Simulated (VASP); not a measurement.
OSZICAR of a VASP run on ZrN (rock salt):

File OSZICAR:
```
       N       E                     dE             d eps       ncg     rms          rms(c)
DAV:   1     0.147837516283E+03    0.14784E+03   -0.95891E+03  4032   0.146E+03
DAV:   2    -0.158034261805E+02   -0.16364E+03   -0.15658E+03  4912   0.406E+02
DAV:   3    -0.255790276508E+02   -0.97756E+01   -0.96962E+01  6896   0.882E+01
DAV:   4    -0.259174470979E+02   -0.33842E+00   -0.33820E+00  5000   0.131E+01
DAV:   5    -0.259240009519E+02   -0.65539E-02   -0.65531E-02  6064   0.164E+00    0.243E+01
DAV:   6    -0.225827049522E+02    0.33413E+01   -0.17122E+01  4720   0.340E+01    0.104E+01
DAV:   7    -0.225218580524E+02    0.60847E-01   -0.14785E+00  6000   0.890E+00    0.711E+00
DAV:   8    -0.224980962512E+02    0.23762E-01   -0.21299E-01  4560   0.398E+00    0.677E-01
DAV:   9    -0.224913892873E+02    0.67070E-02   -0.51109E-02  5440   0.152E+00    0.358E-01
DAV:  10    -0.224911489761E+02    0.24031E-03   -0.50476E-03  4776   0.749E-01    0.184E-01
DAV:  11    -0.224911531116E+02   -0.41354E-05   -0.21280E-04  5456   0.163E-01    0.363E-02
DAV:  12    -0.224911533204E+02   -0.20886E-06   -0.26292E-05  5112   0.504E-02    0.175E-02
DAV:  13    -0.224911507725E+02    0.25479E-05   -0.86461E-06  4792   0.256E-02    0.516E-03
DAV:  14    -0.224911507776E+02   -0.51195E-08   -0.32007E-07  2568   0.660E-03
   1 F= -.22491151E+02 E0= -.22490635E+02  d E =-.103134E-02  mag=    -0.0000     0.0000    -0.0000
       N       E                     dE             ncg
```

Q: Which electronic solver shows in the log?

A: It is blocked Davidson (ALGO = Normal, or the opening steps of other solvers). The INCAR had ALGO = Normal.

Q: How was spin treated?

A: With non-collinear spinors: mag has three components.

Q: Can the final energy be trusted as converged?

A: Self-consistency was reached. It stopped with EDIFF = 1E-6, NELM = 100 (LDA (Ceperley-Alder, Perdew-Zunger) with spin-orbit coupling, plane waves, VASP's LDA PAW potentials (set 64)).

The compound is ZrN in the rock salt structure. It was relaxed first.
